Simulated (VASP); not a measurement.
# ZrPbO3 (P4/mmm) in VASP: notebook

The runs below take ZrPbO3 through single point, with PBEsol.

Program: VASP 6.6.1. These are calculated values, not measurements. Logs are shortened: lines on timing, memory, paths and dates and some standing lists are left out, and cuts for length are marked.

### 1 The cell of the first run

It takes space group P4/mmm (No. 123, tetragonal). Conventional cell: a = 4.013 Å, b = 4.013 Å, c = 4.246 Å, α = 90.00°, β = 90.00°, γ = 90.00°. Pb (site symmetry 4/mmm) has 12 O at 2.84 to 2.92 Å and 8 Zr at 3.54 Å within 3.7 Å. O (site symmetry 4/mmm) has 2 Zr at 2.12 Å and 4 Pb at 2.84 Å and 8 O at 2.92 Å within 3.0 Å. O (site symmetry mmm) has 2 Zr at 2.01 Å within 2.7 Å. Within 2.7 Å of Zr (site symmetry 4/mmm) lie 6 O at 2.01 to 2.12 Å.

### 2 Single point, PBEsol

INCAR

```
ALGO     = Normal         # electronic algorithm
EDIFF    = 1E-6           # SCF threshold, eV
ENCUT    = 600            # plane-wave cutoff, eV
GGA      = PS             # functional
GGA_COMPAT= F            
ISIF     = 2              # what is computed and relaxed
ISMEAR   = 0              # smearing method
LASPH    = T              # aspherical terms in the spheres
LCHARG   = F              # write CHGCAR
LREAL    = F              # projectors in reciprocal space
LWAVE    = F              # write WAVECAR
NBANDS   = 30             # bands
NELM     = 120            # most SCF steps
PREC     = Accurate       # precision mode
SIGMA    = 0.1            # smearing width, eV
```

KPOINTS

```
k-points
0
Gamma
  4 4 4
```

POSCAR

```
ZrPbO3
1.0
    4.0133718393      0.0000000000      0.0000000000
    0.0000000000      4.0133718393      0.0000000000
    0.0000000000      0.0000000000      4.2462848533
Pb O Zr
1 3 1
Direct
    0.0000000000      0.0000000000      0.0000000000
    0.5000000000      0.5000000000      0.0000000000
    0.0000000000      0.5000000000      0.5000000000
    0.5000000000      0.0000000000      0.5000000000
    0.5000000000      0.5000000000      0.5000000000
```

Potentials or basis: VASP PAW PBE potentials, release 64 (Pb_d, O, Zr_sv).

The run is started by

```
> cat potpaw_PBE.64/Pb_d/POTCAR potpaw_PBE.64/O/POTCAR potpaw_PBE.64/Zr_sv/POTCAR > POTCAR
> mpirun -np 1 vasp_std > vasp.out
```

OUTCAR:

```text
EDIFF = 1E-6
   ENCUT = 600
   GGA = PS
   ISIF = 2
   ISMEAR = 0
   LASPH = T
   LREAL = F
   NELM = 120
   PREC = Accurate

 ion  position               nearest neighbor table
   1  0.000  0.000  0.000-   2 2.84   2 2.84   2 2.84   2 2.84   4 2.92   3 2.92   3 2.92   3 2.92
                             4 2.92   4 2.92   4 2.92   3 2.92   5 3.54   5 3.54   5 3.54   5 3.54
   2  0.500  0.500  0.000-   5 2.12   5 2.12   1 2.84   1 2.84   1 2.84   1 2.84
   3  0.000  0.500  0.500-   5 2.01   5 2.01   1 2.92   1 2.92   1 2.92   1 2.92
   4  0.500  0.000  0.500-   5 2.01   5 2.01   1 2.92   1 2.92   1 2.92   1 2.92
   5  0.500  0.500  0.500-   3 2.01   4 2.01   4 2.01   3 2.01   2 2.12   2 2.12   1 3.54   1 3.54
                             1 3.54   1 3.54   1 3.54   1 3.54   1 3.54   1 3.54

  LATTYP: Found a simple tetragonal cell.
 ALAT       =     4.0133718393
 C/A-ratio  =     1.0580342473

  Lattice vectors:

 A1 = (   4.0133718393,   0.0000000000,   0.0000000000)
 A2 = (   0.0000000000,   4.0133718393,   0.0000000000)
 A3 = (   0.0000000000,   0.0000000000,   4.2462848533)

Analysis of symmetry for initial positions (statically):
=====================================================================
 Subroutine PRICEL returns:
 Original cell was already a primitive cell.

 Routine SETGRP: Setting up the symmetry group for a
 simple tetragonal supercell.

 Subroutine GETGRP returns: Found 16 space group operations
 (whereof 16 operations were pure point group operations)
 out of a pool of 16 trial point group operations.

The static configuration has the point symmetry D_4h.

Analysis of symmetry for dynamics (positions and initial velocities):
=====================================================================
 Subroutine PRICEL returns:
 Original cell was already a primitive cell.

 Routine SETGRP: Setting up the symmetry group for a
 simple tetragonal supercell.

 Subroutine GETGRP returns: Found 16 space group operations
 (whereof 16 operations were pure point group operations)
 out of a pool of 16 trial point group operations.

The dynamic configuration has the point symmetry D_4h.

 Subroutine INISYM returns: Found 16 space group operations
 (whereof 16 operations are pure point group operations),
 and found     1 'primitive' translations

----------------------------------------------------------------------------------------

                                     Primitive cell

  volume of cell :      68.3956

  direct lattice vectors                    reciprocal lattice vectors
     4.013371839  0.000000000  0.000000000     0.249167045  0.000000000  0.000000000
     0.000000000  4.013371839  0.000000000     0.000000000  0.249167045  0.000000000
     0.000000000  0.000000000  4.246284853     0.000000000  0.000000000  0.235499980

  length of vectors
     4.013371839  4.013371839  4.246284853     0.249167045  0.249167045  0.235499980

  position of ions in fractional coordinates (direct lattice)
     0.000000000  0.000000000  0.000000000
     0.500000000  0.500000000  0.000000000
     0.000000000  0.500000000  0.500000000
     0.500000000  0.000000000  0.500000000
     0.500000000  0.500000000  0.500000000

  ion indices of the primitive-cell ions
   primitive index   ion index
                 1           1
                 2           2
                 3           3
                 4           4
                 5           5

----------------------------------------------------------------------------------------

 KPOINTS: k-points

Automatic generation of k-mesh.
 Grid dimensions read from file:
 generate k-points for:    4    4    4

 Generating k-lattice:

  Cartesian coordinates                     Fractional coordinates (reciprocal lattice)
     0.062291761  0.000000000  0.000000000     0.250000000  0.000000000  0.000000000
     0.000000000  0.062291761  0.000000000     0.000000000  0.250000000  0.000000000
     0.000000000  0.000000000  0.058874995     0.000000000  0.000000000  0.250000000

  Length of vectors
     0.062291761  0.062291761  0.058874995

  Shift w.r.t. Gamma in fractional coordinates (k-lattice)
     0.000000000  0.000000000  0.000000000

 Subroutine IBZKPT returns following result:
 ===========================================

 Found     18 irreducible k-points:

 Following reciprocal coordinates:
            Coordinates               Weight
  0.000000  0.000000  0.000000      1.000000
  0.250000  0.000000  0.000000      4.000000
  0.500000  0.000000  0.000000      2.000000
  0.250000  0.250000  0.000000      4.000000
  0.500000  0.250000  0.000000      4.000000
  0.500000  0.500000  0.000000      1.000000
[... 10 lines left out ...]
  0.500000  0.250000  0.500000      4.000000
  0.500000  0.500000  0.500000      1.000000
   k-points           NKPTS =     18   k-points in BZ     NKDIM =     18   number of bands    NBANDS=     30
   number of dos      NEDOS =    301   number of ions     NIONS =      5
   total plane-waves  NPLWV =  36864
   dimension x,y,z NGX =    32 NGY =   32 NGZ =   36
   dimension x,y,z NGXF=    64 NGYF=   64 NGZF=   72
   ions per type =               1   3   1
   NGX,Y,Z   is equivalent  to a cutoff of  13.26, 13.26, 14.09 a.u.
   NGXF,Y,Z  is equivalent  to a cutoff of  26.51, 26.51, 28.19 a.u.
 SYSTEM =  unknown system
   PREC   = accura    normal or accurate (medium, high low for compatibility)
   ISTART =      0    job   : 0-new  1-cont  2-samecut
   ICHARG =      2    charge: 1-file 2-atom 10-const
   ISPIN  =      1    spin polarized calculation?
   LNONCOLLINEAR =      F non collinear calculations
   LSORBIT =      F    spin-orbit coupling
   LASPH  =      T    aspherical Exc in radial PAW
   ENCUT  =  600.0 eV  44.10 Ry    6.64 a.u.   8.02  8.02  8.48*2*pi/ulx,y,z
   NELM   =    120;   NELMIN=  2; NELMDL= -5     # of ELM steps
   EDIFF  = 0.1E-05   stopping-criterion for ELM
   LREAL  =      F    real-space projection
   EDIFFG = 0.1E-04   stopping-criterion for IOM
   NSW    =      0    number of steps for IOM
   IBRION =     -1    ionic relax: 0-MD 1-quasi-New 2-CG
   NFREE  =      0    steps in history (QN), initial steepest desc. (CG)
   ISIF   =      2    stress and relaxation
   ISYM   =      2    0-nonsym 1-usesym 2-fastsym
   POTIM  = 0.5000    time-step for ionic-motion
   TEBEG  =    0.0;   TEEND  =   0.0 temperature during run
   PSTRESS=    0.0 pullay stress
   NELECT =      44.0000    total number of electrons
   NUPDOWN=      -1.0000    fix difference up-down
   EMIN   =  10.00;   EMAX   =-10.00  energy-range for DOS
   EFERMI =   0.00;   METHOD = LEGACY
   ISMEAR =     0;   SIGMA  =   0.10  broadening in eV -4-tet -1-fermi 0-gaus
   EFERMI_NEDOS =   21; number of points for ismear=-14 and -15
   IALGO  =     38    algorithm
   IMIX   =      4    mixing-type and parameters
     AMIX     =   0.40;   BMIX     =  1.00
     AMIX_MAG =   1.60;   BMIX_MAG =  1.00
  volume/ion in A,a.u.               =      13.68        92.31
  Fermi-wavevector in a.u.,A,eV,Ry     =   1.413242  2.670639 27.174261  1.997252
  Thomas-Fermi vector in A             =   2.534907
   LORBIT       =      0    0 simple, 1 ext, 2 COOP (PROOUT), +10 PAW based schemes
   GGA     = PS    functional components
   LHFCALC =     F    Hartree Fock is set to
   AEXX    =    0.0000 exact exchange contribution
   IVDW    =     0    specifies the selected vdW correction
   LEPSILON=     F    determine dielectric tensor
   LRPA    =     F    only Hartree local field effects (RPA)
 non-spin polarized calculation
 Gauss-broadening in eV      SIGMA  =   0.10
  energy-cutoff  :      600.00
  volume of cell :       68.40
 maximum number of plane-waves:      2304
   NGX = 17   NGY = 17   NGZ = 17

 number of electron      44.0000006 magnetization

 Free energy of the ion-electron system (eV)
  ---------------------------------------------------
  ext. energy  EPLUGINS =         0.00000000
  ---------------------------------------------------
  free energy    TOTEN  =       -40.90279444 eV

  energy without entropy =      -40.90279444  energy(sigma->0) =      -40.90279444

 E-fermi :   6.5633     XC(G=0): -11.4746

 val. band max:        5.9537633848   @ k =   0.5000   0.0000   0.0000
 cond. band min:       8.0945981407   @ k =   0.5000   0.0000   0.0000
 fundamental gap:      2.1408347559
 Fermi energy:         6.5633066688

 k-point     1 :       0.0000    0.0000    0.0000
  band No.  band energies     occupation
      1     -40.7303      2.00000
      2     -19.0791      2.00000
      3     -19.0791      2.00000
      4     -18.9701      2.00000
      5     -11.1036      2.00000
      6     -10.6987      2.00000
[... 22 lines left out ...]
     29      13.3652      0.00000
     30      14.2795      0.00000

 k-point     2 :       0.2500    0.0000    0.0000
  band No.  band energies     occupation
      1     -40.7269      2.00000
      2     -19.3056      2.00000
      3     -19.0736      2.00000
      4     -18.9644      2.00000
      5     -10.8820      2.00000
      6     -10.4900      2.00000
[... 22 lines left out ...]
     29      13.6151      0.00000
     30      15.8783      0.00000

 k-point     3 :       0.5000    0.0000    0.0000
  band No.  band energies     occupation
      1     -40.7235      2.00000
      2     -19.5112      2.00000
      3     -19.0681      2.00000
      4     -18.9587      2.00000
      5     -10.7783      2.00000
      6     -10.3415      2.00000
[... 22 lines left out ...]
     29      13.6907      0.00000
     30      16.8858      0.00000

 k-point     4 :       0.2500    0.2500    0.0000
  band No.  band energies     occupation
      1     -40.7235      2.00000
      2     -19.3010      2.00000
      3     -19.2958      2.00000
      4     -18.9583      2.00000
      5     -10.6266      2.00000
      6     -10.1222      2.00000
[... 418 lines left out ...]
     29      16.9781      0.00000
     30      17.4460      0.00000

 k-point    17 :       0.5000    0.2500    0.5000
  band No.  band energies     occupation
      1     -40.7172      2.00000
      2     -19.4947      2.00000
      3     -19.2852      2.00000
      4     -19.1903      2.00000
      5     -10.3073      2.00000
      6     -10.0258      2.00000
[... 22 lines left out ...]
     29      16.6535      0.00000
     30      17.5004      0.00000

 k-point    18 :       0.5000    0.5000    0.5000
  band No.  band energies     occupation
      1     -40.7139      2.00000
      2     -19.4884      2.00000
      3     -19.4884      2.00000
      4     -19.1842      2.00000
      5     -10.1652      2.00000
      6      -9.9766      2.00000
[... 22 lines left out ...]
     29      16.3369      0.00000
     30      16.3369      0.00000

------------------------ aborting loop because EDIFF is reached ----------------------------------------

  FORCE on cell =-STRESS in cart. coord.  units (eV):
  Direction    XX          YY          ZZ          XY          YZ          ZX
  --------------------------------------------------------------------------------------
  -------------------------------------------------------------------------------------
  Total        5.5573083      5.5573083     -0.7227531      0.0000000     -0.0000000      0.0000000
  in kB      130.1808640    130.1808640    -16.9306105      0.0000000     -0.0000000      0.0000000
  external PRESSURE =      81.1437058 kB  Pullay stress =       0.0000000 kB

 VOLUME and BASIS-vectors are now :
 -----------------------------------------------------------------------------
  energy-cutoff  :      600.00
  volume of cell :       68.40
      direct lattice vectors                 reciprocal lattice vectors
     4.013371839  0.000000000  0.000000000     0.249167045  0.000000000  0.000000000
     0.000000000  4.013371839  0.000000000     0.000000000  0.249167045  0.000000000
     0.000000000  0.000000000  4.246284853     0.000000000  0.000000000  0.235499980

 POSITION                                       TOTAL-FORCE (eV/Angst)
 -----------------------------------------------------------------------------------
      0.00000      0.00000      0.00000         0.000000      0.000000      0.000000
      2.00669      2.00669      0.00000         0.000000      0.000000      0.000000
      0.00000      2.00669      2.12314         0.000000      0.000000      0.000000
      2.00669      0.00000      2.12314         0.000000      0.000000      0.000000
      2.00669      2.00669      2.12314         0.000000      0.000000      0.000000
 -----------------------------------------------------------------------------------
    total drift:                                0.000000     -0.000000     -0.000000

  FREE ENERGIE OF THE ION-ELECTRON SYSTEM (eV)
  ---------------------------------------------------
  free  energy   TOTEN  =       -40.9027944424 eV

  energy  without entropy=      -40.9027944424  energy(sigma->0) =      -40.90279444
```

Wall time 47 s (1 thread of Intel Xeon 8481C, shared host); peak memory 0.2 GiB.

Results:

| Quantity | Value |
| --- | --- |
| Free energy | -40.9028 eV |
| Pressure | 8.1 GPa |
| Band gap on the k mesh | 2.14 eV |

Stress tensor (GPa, compression positive):
```
13.02  0.00  0.00
 0.00 13.02  0.00
 0.00  0.00 -1.69
```

Caveat: the stress differs along the axes, from -2 to 13 GPa; the PAW data sets were made with another functional, which shifts forces and pressure a little; spin-orbit coupling is left out, which moves the levels of the heavy elements. A k mesh can miss the band edges.

### 3 Single point, PBEsol

INCAR

```
PREC = Accurate
ENCUT = 600
EDIFF = 1E-6
ISMEAR = 0
SIGMA = 0.02
LREAL = False
LASPH = True
NELM = 120
ALGO = Normal
ISIF = 2
LWAVE = False
LCHARG = False
GGA = PS
NBANDS = 30
GGA_COMPAT = False
```

KPOINTS

```
regular mesh
0
Gamma
  8 8 6
```

POSCAR is that of step 2.

Potentials or basis: VASP PAW PBE potentials, release 64 (Pb_d, O, Zr_sv).

The run is started by

```
> cat potpaw_PBE.64/Pb_d/POTCAR potpaw_PBE.64/O/POTCAR potpaw_PBE.64/Zr_sv/POTCAR > POTCAR
> mpirun -np 1 vasp_std > vasp.out
```

Run time: 2.5 min. Hardware: 1 thread of Intel Xeon 8481C, shared host; peak memory 0.29 GiB.

The run converged. Its results:

* Free energy: -40.9193 eV
* Pressure: 8.0 GPa
* Band gap on the k mesh: 2.15 eV

Stress tensor (GPa, compression positive):
```
12.93  0.00  0.00
 0.00 12.93  0.00
 0.00  0.00 -1.73
```

Levels at points of the mesh, in eV from the valence-band top:
```tsv
k point	band 18	band 19	band 20	band 21	band 22	band 23	band 24	band 25	band 26	band 27
(0.00, 0.00, 0.00)	-1.25	-1.25	-0.66	-0.38	-0.38	3.59	3.59	3.72	6.32	6.76
(0.50, 0.00, 0.00)	-1.57	-1.55	-0.72	-0.44	0.00	2.15	3.65	4.98	5.29	6.90
(0.50, 0.50, 0.00)	-2.61	-2.61	-2.10	-1.09	-0.07	3.95	4.65	4.65	6.25	6.25
(0.00, 0.00, 0.50)	-1.69	-1.55	-0.43	-0.43	-0.28	2.48	3.74	5.01	5.01	6.79
(0.50, 0.00, 0.50)	-2.47	-2.09	-1.57	-0.66	-0.21	4.19	4.46	4.46	5.58	6.30
(0.50, 0.50, 0.50)	-4.07	-3.64	-0.32	-0.32	-0.09	5.75	5.75	5.76	7.33	7.33
```

Caveat: the stress differs along the axes, from -2 to 13 GPa; the PAW data sets were made with another functional, which shifts forces and pressure a little; spin-orbit coupling is left out, which moves the levels of the heavy elements.
